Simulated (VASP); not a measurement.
Output of a VASP run:

### OSZICAR
```
       N       E                     dE             d eps       ncg     rms          rms(c)
DAV:   1     0.876826811957E+02    0.87683E+02   -0.10951E+04   840   0.128E+03
DAV:   2    -0.216822489528E+02   -0.10936E+03   -0.10759E+03  1106   0.260E+02
DAV:   3    -0.262806554781E+02   -0.45984E+01   -0.45896E+01  1176   0.479E+01
DAV:   4    -0.263259423044E+02   -0.45287E-01   -0.45278E-01  1085   0.560E+00
DAV:   5    -0.263268563669E+02   -0.91406E-03   -0.91394E-03  1197   0.725E-01    0.589E+01
DAV:   6    -0.249299105389E+02    0.13969E+01   -0.47220E+00   973   0.110E+01    0.416E+01
DAV:   7    -0.248503894659E+02    0.79521E-01   -0.15714E+00  1155   0.796E+00    0.339E+00
DAV:   8    -0.247992600459E+02    0.51129E-01   -0.22299E-01   980   0.321E+00    0.198E+00
DAV:   9    -0.247947947347E+02    0.44653E-02   -0.39564E-02  1163   0.122E+00    0.589E-01
DAV:  10    -0.247949411059E+02   -0.14637E-03   -0.26909E-03  1071   0.340E-01    0.277E-01
DAV:  11    -0.247950089701E+02   -0.67864E-04   -0.46874E-04  1162   0.146E-01    0.412E-01
DAV:  12    -0.247949385695E+02    0.70401E-04   -0.27384E-04  1050   0.106E-01    0.404E-02
DAV:  13    -0.247949398361E+02   -0.12666E-05   -0.18078E-05  1197   0.296E-02    0.880E-03
DAV:  14    -0.247949398498E+02   -0.13695E-07   -0.38647E-07   756   0.427E-03
   1 F= -.23028691E+02 E0= -.23028646E+02  d E =-.230287E+02
```

OUTCAR:
```
------------------------ aborting loop because EDIFF is reached ----------------------------------------
  FORCE on cell =-STRESS in cart. coord.  units (eV):
  Direction    XX          YY          ZZ          XY          YZ          ZX
  --------------------------------------------------------------------------------------
  Total        1.7657090      1.7657087      1.7943817      0.0000000      0.0000000      0.0000000
  in kB       49.9847180     49.9847078     50.7964011      0.0000000      0.0000000      0.0000000
  external PRESSURE =       0.2552756 kB  Pullay stress =      50.0000000 kB
  volume of cell :       56.60
      direct lattice vectors                 reciprocal lattice vectors
     1.743708595 -3.020191572  0.000000000     0.286745160 -0.165552412  0.000000000
     1.743708595  3.020191572  0.000000000     0.286745160  0.165552412  0.000000000
     0.000000000  0.000000000  5.373460712     0.000000000  0.000000000  0.186099807
  FREE ENERGIE OF THE ION-ELECTRON SYSTEM (eV)
  ---------------------------------------------------
  free  energy   TOTEN  =       -24.7949398498 eV

  energy  without entropy=      -24.7948499350  energy(sigma->0) =      -24.79489489
  enthalpy is  TOTEN    =       -23.0286909880 eV   P V=        1.7662488619

 reached required accuracy - stopping structural energy minimisation
```
(Selected blocks of OUTCAR.)

**POSCAR**
```
HfS2
1
    1.7437085950    -3.0201915717    -0.0000000000
    1.7437085950     3.0201915717     0.0000000000
   -0.0000000000     0.0000000000     5.3734607119
Hf S
1 2
Direct
  0.0000000000   0.0000000000   0.0000000000
  0.3333330000   0.6666670000   0.2713286644
  0.6666670000   0.3333330000   0.7286713356
```

### Question
Reconstruct the remaining input files.

### Answer
One answer among several that fit: the input of the run itself, LDA (Ceperley-Alder, Perdew-Zunger), plane waves, VASP's LDA PAW potentials (set 64).

File KPOINTS:
```
Automatic mesh
0
Gamma
7 7 4
0 0 0
```

**INCAR**
```
SYSTEM = HfS2
PREC = Accurate
ENCUT = 500
EDIFF = 1E-6
NELM = 100
ALGO = Normal
LREAL = .FALSE.
LASPH = .TRUE.
ISMEAR = 0
SIGMA = 0.05
LMAXMIX = 6
LWAVE = .FALSE.
LCHARG = .FALSE.
IBRION = 2
ISIF = 3
NSW = 40
EDIFFG = -0.02
PSTRESS = 50
```

POTCAR, in this order: Hf_pv S (LDA.64 set). Program: vasp_std.

The compound is HfS2 in the 1T layered structure. It was relaxed first under an external pressure of 5 GPa.
